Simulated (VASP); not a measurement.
Calculation: rev-vdW-DF2, VASP's PBE PAW potentials (set 64) (plane waves; VASP).

VASP ran on this input.

File POSCAR:
```
TlCl
1
    3.8400000000     0.0000000000     0.0000000000
    0.0000000000     3.8400000000     0.0000000000
    0.0000000000     0.0000000000     3.8400000000
Tl Cl
1 1
Direct
  0.0000000000   0.0000000000   0.0000000000
  0.5000000000   0.5000000000   0.5000000000
```

### INCAR
```
SYSTEM = TlCl
PREC = Accurate
ENCUT = 520
EDIFF = 1E-6
NELM = 100
ALGO = Normal
LREAL = .FALSE.
LASPH = .TRUE.
ISMEAR = 0
SIGMA = 0.05
GGA = MK
PARAM1 = 0.1234568
PARAM2 = 0.7114
ZAB_VDW = -1.8867
LUSE_VDW = .TRUE.
AGGAC = 0.0
LMAXMIX = 4
LWAVE = .FALSE.
LCHARG = .FALSE.
IBRION = 2
ISIF = 3
NSW = 60
EDIFFG = -0.01
```

KPOINTS:
```
Automatic mesh
0
Gamma
6 6 6
0 0 0
```

POTCAR, in this order: Tl_d Cl (PBE.64 set). Program: vasp_std.

Unless said otherwise, spin-orbit coupling is left out, though it shifts the bands of the heavy elements here.

Question: What does the run give for the energy per atom (σ→0), volume per atom, band gap (on the k-mesh)?

Answer: 
```yaml
energy per atom (σ→0): -937 meV/atom
band gap (on the k-mesh): 2.02 eV
volume_per_atom: 27.82 Å³/atom
```

OSZICAR:
```
...
       N       E                     dE             d eps       ncg     rms          rms(c)
DAV:   1    -0.188082669667E+01   -0.66231E-02   -0.12358E-01   560   0.306E+00    0.476E-01
DAV:   2    -0.187509236426E+01    0.57343E-02   -0.12358E-02   560   0.880E-01    0.143E-01
DAV:   3    -0.187436665728E+01    0.72571E-03   -0.27175E-03   560   0.434E-01    0.106E-01
DAV:   4    -0.187435150012E+01    0.15157E-04   -0.85373E-05   638   0.745E-02    0.277E-02
DAV:   5    -0.187435070761E+01    0.79251E-06   -0.15173E-05   608   0.263E-02    0.655E-03
DAV:   6    -0.187435084630E+01   -0.13869E-06   -0.12992E-06   336   0.891E-03
   3 F= -.18743508E+01 E0= -.18743508E+01  d E =-.142804E-02
```

The compound is TlCl in the CsCl type structure. This run relaxes it. Symmetry was kept, so distortions that lower it aren't found.
